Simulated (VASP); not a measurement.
# TiW (I4/mmm) in VASP: a series of runs

The runs below take TiW through relaxation of cell and atoms, single point, with PBE.

All numbers are computed with VASP 6.6.1; they aren't measurements. Logs are shortened: lines on timing, memory, paths and dates and some standing lists are left out, and cuts for length are marked.

## (1) The cell of the first run

The structure is tetragonal, space group I4/mmm (No. 139). Conventional cell: a = 3.621 Å, b = 3.621 Å, c = 5.726 Å, α = 90.00°, β = 90.00°, γ = 90.00°. Ti (site symmetry 4/mmm) has 6 W at 2.56 to 2.86 Å within 3.4 Å. W (site symmetry 4/mmm) has 6 Ti at 2.56 to 2.86 Å within 3.4 Å.

The cell was generated, and may not be a known phase.

## (2) Relaxation of cell and atoms, PBE

The input, INCAR:

```
ALGO = Normal ; EDIFF = 1E-7
EDIFFG = -0.04 ; ENCUT = 500
GGA = PE ; GGA_COMPAT = False
IBRION = 2 ; ISIF = 3
ISMEAR = 0 ; LASPH = True
LCHARG = False ; LREAL = False
LWAVE = False ; NELM = 120
NELMIN = 4 ; NSW = 90
PREC = Accurate ; SIGMA = 0.1
```

The input, KPOINTS:

```
k-points
0
Gamma
  6 6 6
```

The input, POSCAR:

```
TiW
1.0
   -1.8105109100      1.8105109100      2.8630642300
    1.8105109100     -1.8105109100      2.8630642300
    1.8105109100      1.8105109100     -2.8630642300
Ti W
1 1
Direct
    0.0000000000      0.0000000000      0.0000000000
    0.5000000000      0.5000000000      0.0000000000
```

Potentials or basis: VASP PAW PBE potentials, release 64 (Ti_sv, W_sv).

On the command line:

```sh
cat potpaw_PBE.64/Ti_sv/POTCAR potpaw_PBE.64/W_sv/POTCAR > POTCAR
mpirun -np 1 vasp_std > vasp.out
```

OUTCAR:

```text
EDIFF = 1E-7
   EDIFFG = -0.04
   ENCUT = 500
   GGA = PE
   IBRION = 2
   ISIF = 3
   ISMEAR = 0
   LASPH = True
   LREAL = False
   NELM = 120
   NELMIN = 4
   NSW = 90
   PREC = Accurate

 ion  position               nearest neighbor table
   1  0.000  0.000  0.000-   2 2.56   2 2.56   2 2.56   2 2.56   2 2.86   2 2.86
   2  0.500  0.500  0.000-   1 2.56   1 2.56   1 2.56   1 2.56   1 2.86   1 2.86

  LATTYP: Found a body centered tetragonal cell.
 ALAT       =     3.6210218200
 C/A-ratio  =     1.5813570712

  Lattice vectors:

 A1 = (  -1.8105109100,   1.8105109100,   2.8630642300)
 A2 = (   1.8105109100,  -1.8105109100,   2.8630642300)
 A3 = (   1.8105109100,   1.8105109100,  -2.8630642300)

Analysis of symmetry for initial positions (statically):
=====================================================================
 Subroutine PRICEL returns:
 Original cell was already a primitive cell.

 Routine SETGRP: Setting up the symmetry group for a
 body centered tetragonal supercell.

 Subroutine GETGRP returns: Found 16 space group operations
 (whereof 16 operations were pure point group operations)
 out of a pool of 16 trial point group operations.

The static configuration has the point symmetry D_4h.

Analysis of symmetry for dynamics (positions and initial velocities):
=====================================================================
 Subroutine PRICEL returns:
 Original cell was already a primitive cell.

 Routine SETGRP: Setting up the symmetry group for a
 body centered tetragonal supercell.

 Subroutine GETGRP returns: Found 16 space group operations
 (whereof 16 operations were pure point group operations)
 out of a pool of 16 trial point group operations.

The dynamic configuration has the point symmetry D_4h.

 Subroutine INISYM returns: Found 16 space group operations
 (whereof 16 operations are pure point group operations),
 and found     1 'primitive' translations

----------------------------------------------------------------------------------------

                                     Primitive cell

  volume of cell :      37.5399

  direct lattice vectors                    reciprocal lattice vectors
    -1.810510910  1.810510910  2.863064230     0.000000000  0.276165141  0.174638066
     1.810510910 -1.810510910  2.863064230     0.276165141  0.000000000  0.174638066
     1.810510910  1.810510910 -2.863064230     0.276165141  0.276165141  0.000000000
[... 94 lines left out ...]
   PSTRESS=    0.0 pullay stress
   NELECT =      26.0000    total number of electrons
   NUPDOWN=      -1.0000    fix difference up-down
   EMIN   =  10.00;   EMAX   =-10.00  energy-range for DOS
   EFERMI =   0.00;   METHOD = LEGACY
   ISMEAR =     0;   SIGMA  =   0.10  broadening in eV -4-tet -1-fermi 0-gaus
   EFERMI_NEDOS =   21; number of points for ismear=-14 and -15
   IALGO  =     38    algorithm
   IMIX   =      4    mixing-type and parameters
     AMIX     =   0.40;   BMIX     =  1.00
     AMIX_MAG =   1.60;   BMIX_MAG =  1.00
  volume/ion in A,a.u.               =      18.77       126.67
  Fermi-wavevector in a.u.,A,eV,Ry     =   1.448443  2.737161 28.544858  2.097988
  Thomas-Fermi vector in A             =   2.566284
   LORBIT       =      0    0 simple, 1 ext, 2 COOP (PROOUT), +10 PAW based schemes
   GGA     = PE    functional components
   LHFCALC =     F    Hartree Fock is set to
   AEXX    =    0.0000 exact exchange contribution
   IVDW    =     0    specifies the selected vdW correction
   LEPSILON=     F    determine dielectric tensor
   LRPA    =     F    only Hartree local field effects (RPA)
 conjugate gradient relaxation of ions
 non-spin polarized calculation
 Gauss-broadening in eV      SIGMA  =   0.10
  energy-cutoff  :      500.00
  volume of cell :       37.54
 maximum number of plane-waves:       974
   NGX = 13   NGY = 13   NGZ = 13

--------------------------------------- Ionic step        1  -------------------------------------------

 number of electron      25.9999999 magnetization

 Free energy of the ion-electron system (eV)
  ---------------------------------------------------
  ext. energy  EPLUGINS =         0.00000000
  ---------------------------------------------------
  free energy    TOTEN  =       -18.26256020 eV

  energy without entropy =      -18.24068599  energy(sigma->0) =      -18.25162309

------------------------ aborting loop because EDIFF is reached ----------------------------------------

  FORCE on cell =-STRESS in cart. coord.  units (eV):
  Direction    XX          YY          ZZ          XY          YZ          ZX
  --------------------------------------------------------------------------------------
  -------------------------------------------------------------------------------------
  Total        1.5370438      1.5370438     -5.1229527      0.0000000      0.0000000      0.0000000
  in kB       65.5999432     65.5999432   -218.6439927      0.0000000      0.0000000      0.0000000
  external PRESSURE =     -29.1480354 kB  Pullay stress =       0.0000000 kB
[... 167 lines left out ...]
--------------------------------------- Ionic step        6  -------------------------------------------

 number of electron      26.0000005 magnetization

 Free energy of the ion-electron system (eV)
  ---------------------------------------------------
  ext. energy  EPLUGINS =         0.00000000
  ---------------------------------------------------
  free energy    TOTEN  =       -18.55510980 eV

  energy without entropy =      -18.53254385  energy(sigma->0) =      -18.54382683

 E-fermi :   8.3238     XC(G=0): -12.0404

 val. band max:        8.3235043746   @ k =   0.3333   0.1667   0.1667
 cond. band min:       8.3240008616   @ k =  -0.3333   0.5000   0.1667
 fundamental gap:      0.0004964870
 Fermi energy:         8.3237917251

 k-point     1 :       0.0000    0.0000    0.0000
  band No.  band energies     occupation
      1     -65.1248      2.00000
      2     -47.9454      2.00000
      3     -29.3673      2.00000
      4     -29.3673      2.00000
      5     -29.3666      2.00000
      6     -24.1827      2.00000
[... 457 lines left out ...]
      4     -29.3821      2.00000
      5     -29.3712      2.00000
      6     -24.2585      2.00000
[... 9 lines left out ...]
     16      11.1316      0.00000
     17      11.2030      0.00000

 [... further k-points ...]

------------------------ aborting loop because EDIFF is reached ----------------------------------------

  FORCE on cell =-STRESS in cart. coord.  units (eV):
  Direction    XX          YY          ZZ          XY          YZ          ZX
  --------------------------------------------------------------------------------------
  -------------------------------------------------------------------------------------
  Total        0.0053630      0.0053630     -0.0154704      0.0000000      0.0000000      0.0000000
  in kB        0.2391180      0.2391180     -0.6897737      0.0000000      0.0000000      0.0000000
  external PRESSURE =      -0.0705126 kB  Pullay stress =       0.0000000 kB
[... 17 lines left out ...]
  FREE ENERGIE OF THE ION-ELECTRON SYSTEM (eV)
  ---------------------------------------------------
  free  energy   TOTEN  =       -18.5551098043 eV

  energy  without entropy=      -18.5325438472  energy(sigma->0) =      -18.54382683

 reached required accuracy - stopping structural energy minimisation
```

Wall time 2.1 min (1 thread of Intel Xeon (Emerald Rapids), shared host); peak memory 0.17 GiB.

Results:

- Free energy: -18.5551 eV
- Relaxed volume: 17.97 Å³/atom
- Relaxed cell: a = 3.704 Å, b = 3.704 Å, c = 3.704 Å, α = 120.02°, β = 120.02°, γ = 89.97°
- Space group after relaxing (to 0.1 Å): Fm-3m (No. 225)
- Energy gained by relaxing: 146.3 meV/atom
- Ionic steps: 6
- Pressure after relaxing: 0.0 GPa
- Band gap on the k mesh: zero (bands 13 and 14 overlap by 2.94 eV)

Stress tensor (GPa, compression positive):
```
 0.02  0.00  0.00
 0.00  0.02  0.00
 0.00  0.00 -0.07
```

Step by step:
| step | energy change (eV) | largest force (eV/Å) | pressure (GPa) | volume (Å³) |
| --- | --- | --- | --- | --- |
| 1 | 0.0000 | 0.0000 | -2.91 | 37.54 |
| 2 | -0.2176 | 0.0000 | 2.57 | 35.39 |
| 3 | -0.2918 | 0.0000 | -0.65 | 36.10 |
| 4 | -0.2920 | 0.0000 | -0.86 | 36.15 |
| 5 | -0.2918 | 0.0000 | 0.98 | 35.69 |
| 6 | -0.2925 | 0.0000 | -0.01 | 35.93 |

Final structure:
```
Ti W
1.0
    -1.85171    1.85171    2.61999
     1.85171   -1.85171    2.61999
     1.85171    1.85171   -2.61999
Ti W
1 1
Cartesian
  0.0000 0.0000 0.0000
  0.0000 0.0000 2.6200
```

Levels at points of the mesh, in eV from the Fermi level:
```
           k point  band 11  band 12  band 13  band 14  band 15  band 16
(0.00, 0.00, 0.00)    -2.48    -2.28    -2.27    -2.27     4.53     4.53
(0.50, 0.00, 0.00)    -0.56    -0.55     0.67     0.67     1.47     1.48
(0.50, 0.50, 0.00)    -1.59    -1.10    -0.14     1.80     1.80     2.52
(0.50, 0.50, 0.50)    -1.59    -1.09    -0.15     1.80     1.80     2.52
```

Caveat: spin-orbit coupling is left out, which moves the levels of the heavy elements.

## (3) Single point, PBE

The input, INCAR:

```
PREC     = Accurate       # precision mode
ENCUT    = 500            # plane-wave cutoff, eV
EDIFF    = 1E-6           # SCF threshold, eV
ISMEAR   = 0              # smearing method
SIGMA    = 0.1            # smearing width, eV
LREAL    = F              # projectors in reciprocal space
LASPH    = T              # aspherical terms in the spheres
NELM     = 120            # most SCF steps
ALGO     = Normal         # electronic algorithm
ISIF     = 2              # what is computed and relaxed
LWAVE    = F              # write WAVECAR
LCHARG   = F              # write CHGCAR
GGA      = PE             # functional
NBANDS   = 20             # bands
GGA_COMPAT= F
```

The input, KPOINTS:

```
regular mesh
0
Gamma
  6 6 6
```

POSCAR is that of step 2.

Potentials or basis: VASP PAW PBE potentials, release 64 (Ti_sv, W_sv).

On the command line:

```sh
cat potpaw_PBE.64/Ti_sv/POTCAR potpaw_PBE.64/W_sv/POTCAR > POTCAR
mpirun -np 1 vasp_std > vasp.out
```

Wall time 42 s (1 thread of Intel Xeon 8481C, shared host); peak memory 0.17 GiB.

It converged, with:

| Property | Result |
| --- | --- |
| Free energy | -18.2626 eV |
| Pressure | -2.9 GPa |
| Band gap on the k mesh | zero (bands 13 and 14 overlap by 2.14 eV) |

Stress tensor (GPa, compression positive):
```
  6.57   0.00   0.00
  0.00   6.57   0.00
  0.00   0.00 -21.86
```

Levels at points of the mesh, in eV from the Fermi level:
```tsv
k point	band 11	band 12	band 13	band 14	band 15	band 16
(0.00, 0.00, 0.00)	-2.48	-2.29	-1.69	-1.69	4.18	4.18
(0.50, 0.00, 0.00)	-0.81	-0.16	0.45	0.91	1.34	1.51
(0.50, 0.50, 0.00)	-1.44	-1.21	0.27	0.67	2.05	2.45
(0.50, 0.50, 0.50)	-2.02	-0.83	-0.14	1.48	1.48	2.70
```

Caveat: the stress differs along the axes, from -22 to 7 GPa; spin-orbit coupling is left out, which moves the levels of the heavy elements.

The gap in the log of VASP goes by the Fermi energy; the results here count the filled bands.